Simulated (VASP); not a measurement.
Computed with PBEsol GGA, VASP's PBE PAW potentials (set 64) (plane waves; VASP).

VASP input:

File KPOINTS:
```
Regular mesh
0
Gamma
  7 7 4
```

**INCAR**
```
# general
SYSTEM  = CdSe
PREC    = Accurate
ENCUT   = 500
LREAL   = .False.
LASPH   = .True.

# electronic loop
EDIFF   = 1E-6
NELM    = 100
ALGO    = Normal
LMAXMIX = 4

# smearing
ISMEAR  = 0
SIGMA   = 0.05

# functional
GGA     = PS

# ions
IBRION  = 2
NSW     = 40
ISIF    = 3
EDIFFG  = -0.02
PSTRESS = 300

# output
LWAVE   = .False.
LCHARG  = .False.
```

File POSCAR:
```
CdSe
1.0
  1.9622473964  -3.3987087084   0.0000000000
  1.9622473964   3.3987087084   0.0000000000
  0.0000000000   0.0000000000   6.7503974684
Cd Se
2 2
Cart
  1.9622473964  -1.1329051686   3.4286384697
  1.9622473964   1.1329051686   0.0534397355
  1.9622473964  -1.1329051686   5.8599084468
  1.9622473964   1.1329051686   2.4847097126
```

POTCAR, in this order: Cd Se (PBE.64 set). Program: vasp_std.

What VASP printed:

**OSZICAR**
```
...
DAV:   4    -0.101519572822E+02    0.41198E-04   -0.42172E-04  1158   0.189E-01    0.436E-02
DAV:   5    -0.101519479923E+02    0.92899E-05   -0.12753E-05  1200   0.345E-02    0.225E-02
DAV:   6    -0.101519474109E+02    0.58133E-06   -0.53904E-06  1122   0.184E-02
  14 F= 0.54744523E+01 E0= 0.54744523E+01  d E =-.680470E-02
       N       E                     dE             d eps       ncg     rms          rms(c)
DAV:   1    -0.101607523351E+02   -0.88043E-02   -0.31262E+00  1062   0.123E+01    0.807E-01
DAV:   2    -0.101438419703E+02    0.16910E-01   -0.36866E-02  1248   0.189E+00    0.441E-01
DAV:   3    -0.101374920672E+02    0.63499E-02   -0.14466E-02  1164   0.934E-01    0.174E-01
DAV:   4    -0.101373362829E+02    0.15578E-03   -0.16934E-03  1164   0.382E-01    0.876E-02
DAV:   5    -0.101372981554E+02    0.38128E-04   -0.53288E-05  1194   0.709E-02    0.456E-02
DAV:   6    -0.101372952510E+02    0.29043E-05   -0.22029E-05  1170   0.375E-02    0.788E-03
DAV:   7    -0.101372952611E+02   -0.10103E-07   -0.29872E-06  1072   0.133E-02
  15 F= 0.54675835E+01 E0= 0.54675835E+01  d E =-.136735E-01
       N       E                     dE             d eps       ncg     rms          rms(c)
DAV:   1    -0.101931687658E+02   -0.55874E-01   -0.12517E+01  1062   0.246E+01    0.161E+00
DAV:   2    -0.101256709785E+02    0.67498E-01   -0.14988E-01  1254   0.374E+00    0.882E-01
DAV:   3    -0.101008492110E+02    0.24822E-01   -0.58183E-02  1134   0.188E+00    0.350E-01
DAV:   4    -0.101002804888E+02    0.56872E-03   -0.67947E-03  1206   0.775E-01    0.177E-01
DAV:   5    -0.101001186018E+02    0.16189E-03   -0.23285E-04  1170   0.148E-01    0.935E-02
DAV:   6    -0.101001047863E+02    0.13816E-04   -0.90494E-05  1182   0.770E-02    0.165E-02
DAV:   7    -0.101001050077E+02   -0.22143E-06   -0.12217E-05  1104   0.271E-02    0.861E-03
DAV:   8    -0.101001049277E+02    0.79958E-07   -0.66400E-07   636   0.499E-03
  16 F= 0.54575847E+01 E0= 0.54576464E+01  d E =-.236723E-01
       N       E                     dE             d eps       ncg     rms          rms(c)
DAV:   1    -0.103483362227E+02   -0.24823E+00   -0.50348E+01  1068   0.492E+01    0.323E+00
DAV:   2    -0.100814129512E+02    0.26692E+00   -0.63519E-01  1266   0.735E+00    0.177E+00
DAV:   3    -0.998706430655E+01    0.94349E-01   -0.22673E-01  1128   0.376E+00    0.715E-01
DAV:   4    -0.998489252786E+01    0.21718E-02   -0.26957E-02  1218   0.156E+00    0.365E-01
DAV:   5    -0.998414401095E+01    0.74852E-03   -0.10475E-03  1182   0.308E-01    0.192E-01
DAV:   6    -0.998408352976E+01    0.60481E-04   -0.34156E-04  1242   0.154E-01    0.377E-02
DAV:   7    -0.998408464054E+01   -0.11108E-05   -0.43412E-05  1110   0.541E-02    0.154E-02
DAV:   8    -0.998408443963E+01    0.20091E-06   -0.18531E-06   998   0.889E-03
  17 F= 0.54629994E+01 E0= 0.54631433E+01  d E =-.182576E-01
       N       E                     dE             d eps       ncg     rms          rms(c)
DAV:   1    -0.102808942024E+02   -0.29681E+00   -0.28702E+01  1062   0.381E+01    0.275E+00
DAV:   2    -0.101348669601E+02    0.14603E+00   -0.35351E-01  1278   0.640E+00    0.131E+00
DAV:   3    -0.100848455055E+02    0.50021E-01   -0.90038E-02  1122   0.228E+00    0.605E-01
DAV:   4    -0.100795579230E+02    0.52876E-02   -0.12791E-02  1224   0.984E-01    0.252E-01
DAV:   5    -0.100792756403E+02    0.28228E-03   -0.74090E-04  1140   0.284E-01    0.991E-02
DAV:   6    -0.100792767883E+02   -0.11480E-05   -0.16259E-04  1236   0.136E-01    0.285E-02
DAV:   7    -0.100792756189E+02    0.11694E-05   -0.12362E-05  1140   0.311E-02    0.123E-02
DAV:   8    -0.100792757397E+02   -0.12077E-06   -0.31292E-06  1024   0.130E-02
  18 F= 0.54542280E+01 E0= 0.54544231E+01  d E =-.270290E-01
       N       E                     dE             d eps       ncg     rms          rms(c)
DAV:   1    -0.100724153707E+02    0.68602E-02   -0.58236E-01  1068   0.532E+00    0.364E-01
DAV:   2    -0.100693458936E+02    0.30695E-02   -0.68864E-03  1266   0.833E-01    0.189E-01
DAV:   3    -0.100682571703E+02    0.10887E-02   -0.23716E-03  1122   0.381E-01    0.783E-02
DAV:   4    -0.100682130694E+02    0.44101E-04   -0.28811E-04  1218   0.158E-01    0.375E-02
DAV:   5    -0.100682063493E+02    0.67201E-05   -0.12120E-05  1152   0.364E-02    0.192E-02
DAV:   6    -0.100682061391E+02    0.21015E-06   -0.42676E-06  1102   0.176E-02
  19 F= 0.54537987E+01 E0= 0.54539762E+01  d E =-.274583E-01
       N       E                     dE             d eps       ncg     rms          rms(c)
DAV:   1    -0.100408321768E+02    0.27374E-01   -0.66455E-02  1176   0.256E+00    0.312E-01
DAV:   2    -0.100391941439E+02    0.16380E-02   -0.51942E-03  1218   0.995E-01    0.146E-01
DAV:   3    -0.100389710661E+02    0.22308E-03   -0.47711E-04  1224   0.191E-01    0.114E-01
DAV:   4    -0.100389107758E+02    0.60290E-04   -0.12231E-04  1122   0.100E-01    0.156E-02
DAV:   5    -0.100389073533E+02    0.34225E-05   -0.25531E-05  1248   0.702E-02    0.104E-02
DAV:   6    -0.100389077289E+02   -0.37560E-06   -0.28603E-06   792   0.127E-02
  20 F= 0.54504679E+01 E0= 0.54506619E+01  d E =-.333079E-02
       N       E                     dE             d eps       ncg     rms          rms(c)
DAV:   1    -0.997854024343E+01    0.60367E-01   -0.34669E-01  1176   0.584E+00    0.708E-01
DAV:   2    -0.997002148871E+01    0.85188E-02   -0.27135E-02  1218   0.228E+00    0.334E-01
DAV:   3    -0.996885563441E+01    0.11659E-02   -0.25115E-03  1230   0.438E-01    0.260E-01
DAV:   4    -0.996852800243E+01    0.32763E-03   -0.63928E-04  1122   0.232E-01    0.365E-02
DAV:   5    -0.996850910687E+01    0.18896E-04   -0.13489E-04  1248   0.162E-01    0.241E-02
DAV:   6    -0.996851020574E+01   -0.10989E-05   -0.15288E-05  1110   0.289E-02    0.986E-03
DAV:   7    -0.996851047662E+01   -0.27088E-06   -0.92191E-07   570   0.111E-02
  21 F= 0.54465130E+01 E0= 0.54466775E+01  d E =-.728576E-02
       N       E                     dE             d eps       ncg     rms          rms(c)
DAV:   1    -0.994988383741E+01    0.18626E-01   -0.23996E-02  1170   0.154E+00    0.187E-01
DAV:   2    -0.994929370541E+01    0.59013E-03   -0.18706E-03  1218   0.600E-01    0.896E-02
DAV:   3    -0.994921383928E+01    0.79866E-04   -0.17162E-04  1230   0.115E-01    0.695E-02
DAV:   4    -0.994919344030E+01    0.20399E-04   -0.44643E-05  1116   0.608E-02    0.945E-03
DAV:   5    -0.994919227520E+01    0.11651E-05   -0.93034E-06  1188   0.424E-02    0.624E-03
DAV:   6    -0.994919247432E+01   -0.19912E-06   -0.99541E-07   534   0.763E-03
  22 F= 0.54463351E+01 E0= 0.54464772E+01  d E =-.746366E-02
       N       E                     dE             d eps       ncg     rms          rms(c)
DAV:   1    -0.995173067982E+01   -0.25384E-02   -0.40024E-04  1176   0.198E-01    0.244E-02
DAV:   2    -0.995172097618E+01    0.97036E-05   -0.31645E-05  1224   0.783E-02    0.119E-02
DAV:   3    -0.995171935351E+01    0.16227E-05   -0.27253E-06   646   0.150E-02    0.985E-03
DAV:   4    -0.995171835247E+01    0.10010E-05   -0.12196E-06   552   0.110E-02    0.296E-03
DAV:   5    -0.995171838214E+01   -0.29676E-07   -0.38903E-07   528   0.827E-03
  23 F= 0.54463373E+01 E0= 0.54464825E+01  d E =-.746142E-02
       N       E                     dE             d eps       ncg     rms          rms(c)
DAV:   1    -0.995689935515E+01   -0.51810E-02   -0.15681E-03  1116   0.391E-01    0.455E-02
DAV:   2    -0.995686535263E+01    0.34003E-04   -0.11826E-04  1188   0.150E-01    0.196E-02
DAV:   3    -0.995686134317E+01    0.40095E-05   -0.10259E-05  1098   0.293E-02    0.165E-02
DAV:   4    -0.995685964856E+01    0.16946E-05   -0.19919E-06   782   0.117E-02    0.216E-03
DAV:   5    -0.995685956757E+01    0.80988E-07   -0.63954E-07   534   0.116E-02
  24 F= 0.54462972E+01 E0= 0.54464403E+01  d E =-.400843E-04
```

File OUTCAR:
```
------------------------ aborting loop because EDIFF is reached ----------------------------------------
  FORCE on cell =-STRESS in cart. coord.  units (eV):
  Direction    XX          YY          ZZ          XY          YZ          ZX
  --------------------------------------------------------------------------------------
  Total       15.4613990     15.4609285     15.3834460      0.0000000      0.0000000     -0.0000000
  in kB      301.1343554    301.1251934    299.6161035      0.0000000      0.0000000     -0.0000000
  external PRESSURE =       0.6252174 kB  Pullay stress =     300.0000000 kB
  volume of cell :       82.26
      direct lattice vectors                 reciprocal lattice vectors
     1.825717136 -3.162186733 -0.000000000     0.273864987 -0.158118430  0.000000000
     1.825717136  3.162186733  0.000000000     0.273864987  0.158118430 -0.000000000
     0.000000000  0.000000000  7.124396209     0.000000000 -0.000000000  0.140362772
  FREE ENERGIE OF THE ION-ELECTRON SYSTEM (eV)
  ---------------------------------------------------
  free  energy   TOTEN  =        -9.9568595676 eV

  energy  without entropy=       -9.9565734762  energy(sigma->0) =       -9.95671652
  enthalpy is  TOTEN    =         5.4462972098 eV   P V=       15.4031567773

 reached required accuracy - stopping structural energy minimisation
```
(Selected blocks of OUTCAR.)

**CONTCAR**
```
CdSe
   1.00000000000000
     1.8257171355474282   -3.1621867327507704   -0.0000000000000000
     1.8257171355474282    3.1621867327507704    0.0000000000000000
     0.0000000000000000    0.0000000000000000    7.1243962090948969
  Cd              Se
     2     2
Direct
     0.6666669999999968    0.3333330000000032    0.5227488091080235
     0.3333330000000032    0.6666669999999968    0.0227488091080236
     0.6666669999999968    0.3333330000000032    0.8532511908919742
     0.3333330000000032    0.6666669999999968    0.3532511908919739
```

Energy and stress use the plane-wave basis of the starting cell.

The compound is CdSe in the wurtzite structure. This run relaxes it under an external pressure of 30 GPa. Real CdSe turns to rock salt at a far lower pressure, so the squeezed wurtzite cell is hypothetical. Symmetry was kept, so distortions that lower it aren't found.
